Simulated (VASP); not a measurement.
VASP runs on CuZn (CsCl type) share one base input (PBE GGA, plane waves, VASP's PBE PAW potentials (set 64)) and change the settings named in each case.

**POSCAR**
```
CuZn
1
    2.9426450000     0.0000000000     0.0000000000
    0.0000000000     3.0217000000     0.0000000000
    0.0000000000     0.0000000000     2.8630930000
Zn Cu
1 1
Direct
  0.5000000000   0.5000000000   0.5000000000
  0.0282090000   0.0000000000   0.0000000000
```

**KPOINTS**
```
Automatic
0
G
11 11 11
0 0 0
```

**INCAR**
```
SYSTEM = CuZn
PREC = Accurate; ENCUT = 400; LREAL = F
LASPH = T
EDIFF = 1E-6; NELM = 100; ALGO = Normal
LMAXMIX = 4
ISMEAR = 1; SIGMA = 0.1
GGA = PE
ISIF = 2
LWAVE = F; LCHARG = F
```

POTCAR, in this order: Zn Cu (PBE.64 set). Program: vasp_std.

```tsv
change	E(σ→0) (eV/atom)	pressure (GPa)	largest force (eV/Å)	−TS (eV)	irreducible k-points
base run	-2.4938	2.75	0.404	0.0000	216
KPOINTS 2×2×2 Γ-centred mesh	-2.4179	-1.14	0.441	-0.0050	8
KPOINTS 3×3×3 Γ-centred mesh	-2.3331	3.30	0.420	0.0004	8
KPOINTS 9×9×9 Γ-centred mesh	?	?	?	0.0004	125
KPOINTS 10×10×10 Γ-centred mesh	-2.4936	2.88	0.405	-0.0002	216
KPOINTS 12×12×12 Γ-centred mesh	-2.4925	2.88	0.397	-0.0001	343
KPOINTS 14×14×14 Γ-centred mesh	-2.4947	2.83	0.408	0.0001	512
KPOINTS 17×17×17 Γ-centred mesh	-2.4934	2.85	0.401	-0.0002	729
```

Task: Fill in the missing entries.

Result: 
- KPOINTS 9×9×9 Γ-centred mesh, E(σ→0) (eV/atom): -2.4896
- KPOINTS 9×9×9 Γ-centred mesh, pressure (GPa): 3.10
- KPOINTS 9×9×9 Γ-centred mesh, largest force (eV/Å): 0.409

Left out are runs that ran out of time, are held back, or changed the cell or the kind of run, fixed moments of cells without a moment, rows past the twelfth, gaps on odd meshes, pressures of charged cells and columns that move by less than the noise.

The compound is CuZn in the CsCl type structure. The cell was not relaxed at this level, it is distorted from the ideal structure. The electron count is odd and the run is not spin-polarised, which forces a metal.
